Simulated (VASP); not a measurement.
Calculation: PBE GGA, VASP's PBE PAW potentials (set 64) (plane waves; VASP 6.6.1).

VASP input:

INCAR:
```
! general
SYSTEM  =  NaCl
PREC    =  Accurate
ENCUT   =  480
LREAL   =  .False.
LASPH   =  .True.

! electronic loop
EDIFF   =  1E-7
NELM    =  100
ALGO    =  Normal

! smearing
ISMEAR  =  0
SIGMA   =  0.05

! functional
GGA     =  PE

! ions
ISIF    =  2

! output
LWAVE   =  .False.
LCHARG  =  .False.
```

File KPOINTS:
```
K-points
0
G
 8 8 8
0 0 0
```

**POSCAR**
```
NaCl
1
    0.0000000000     2.8394556738     2.8394556738
    2.8394556738     0.0000000000     2.8394556738
    2.8394556738     2.8394556738     0.0000000000
Na Cl
1 1
Direct
  0.0264135132  -0.0264135132  -0.0264135132
  0.5000000000   0.5000000000   0.5000000000
```

POTCAR, in this order: Na_pv Cl (PBE.64 set). Program: vasp_std.

The resulting files:

File OUTCAR:
```
 ion  position               nearest neighbor table
   1  0.026  0.974  0.974-   2 2.69
   2  0.500  0.500  0.500-   1 2.69
  LATTYP: Found a face centered cubic cell.
 ALAT       =     5.6789113476
 Subroutine PRICEL returns:
 Original cell was already a primitive cell.
 Subroutine GETGRP returns: Found  8 space group operations
The static configuration has the point symmetry C_4v.
The dynamic configuration has the point symmetry C_4v.
 Subroutine INISYM returns: Found  8 space group operations
 Subroutine IBZKPT returns following result:
 Found     59 irreducible k-points:

 Following reciprocal coordinates:
            Coordinates               Weight
  0.000000  0.000000  0.000000      1.000000
  0.125000  0.000000  0.000000      8.000000
  0.250000  0.000000  0.000000      8.000000
  0.375000  0.000000  0.000000      8.000000
  0.500000  0.000000  0.000000      4.000000
  0.125000  0.125000  0.000000      4.000000
  0.000000  0.125000  0.125000      2.000000
  0.250000  0.125000  0.000000     16.000000
  0.000000  0.250000  0.125000      8.000000
...
```

**OSZICAR**
```
       N       E                     dE             d eps       ncg     rms          rms(c)
DAV:   1     0.849280336604E+02    0.84928E+02   -0.63654E+03  1298   0.129E+03
DAV:   2     0.837166475018E+00   -0.84091E+02   -0.78581E+02  1461   0.260E+02
DAV:   3    -0.680429453596E+01   -0.76415E+01   -0.75929E+01  1568   0.761E+01
DAV:   4    -0.696416545449E+01   -0.15987E+00   -0.15973E+00  1463   0.123E+01
DAV:   5    -0.696799853976E+01   -0.38331E-02   -0.38329E-02  1734   0.190E+00    0.215E+00
DAV:   6    -0.676864055095E+01    0.19936E+00   -0.40408E-01  1484   0.422E+00    0.162E+00
DAV:   7    -0.675652136394E+01    0.12119E-01   -0.94452E-02  1583   0.206E+00    0.109E+00
DAV:   8    -0.676243756679E+01   -0.59162E-02   -0.99119E-03  1337   0.105E+00    0.243E-01
DAV:   9    -0.676238407182E+01    0.53495E-04   -0.21266E-04  1598   0.142E-01    0.132E-01
DAV:  10    -0.676254296259E+01   -0.15889E-03   -0.34747E-04  1340   0.167E-01    0.519E-02
DAV:  11    -0.676253459253E+01    0.83701E-05   -0.17630E-05  1547   0.430E-02    0.135E-02
DAV:  12    -0.676253468443E+01   -0.91905E-07   -0.13827E-06  1406   0.118E-02    0.494E-03
DAV:  13    -0.676253485885E+01   -0.17442E-06   -0.43172E-07  1400   0.703E-03    0.144E-03
DAV:  14    -0.676253485542E+01    0.34331E-08   -0.95028E-08  1403   0.258E-03
   1 F= -.67625349E+01 E0= -.67625349E+01  d E =-.127091E-15
```

File OUTCAR:
```
------------------------ aborting loop because EDIFF is reached ----------------------------------------
  FORCE on cell =-STRESS in cart. coord.  units (eV):
  Direction    XX          YY          ZZ          XY          YZ          ZX
  --------------------------------------------------------------------------------------
  Total        0.2641163      0.0236266      0.0236266      0.0000000     -0.0000000     -0.0000000
  in kB        9.2420959      0.8267557      0.8267557      0.0000000     -0.0000000     -0.0000000
  external PRESSURE =       3.6318691 kB  Pullay stress =       0.0000000 kB
  volume of cell :       45.79
      direct lattice vectors                 reciprocal lattice vectors
     0.000000000  2.839455674  2.839455674    -0.176090088  0.176090088  0.176090088
     2.839455674  0.000000000  2.839455674     0.176090088 -0.176090088  0.176090088
     2.839455674  2.839455674  0.000000000     0.176090088  0.176090088 -0.176090088
 POSITION                                       TOTAL-FORCE (eV/Angst)
 -----------------------------------------------------------------------------------
      5.52891      2.83946      2.83946         0.206040      0.000000      0.000000
      2.83946      2.83946      2.83946        -0.206040      0.000000      0.000000
 -----------------------------------------------------------------------------------
    total drift:                                0.000010      0.000003      0.000003
  FREE ENERGIE OF THE ION-ELECTRON SYSTEM (eV)
  ---------------------------------------------------
  free  energy   TOTEN  =        -6.7625348554 eV

  energy  without entropy=       -6.7625348554  energy(sigma->0) =       -6.76253486
```
(Selected blocks of OUTCAR.)

The compound is NaCl in the rock salt structure. This cell was strained or had an atom moved on purpose.
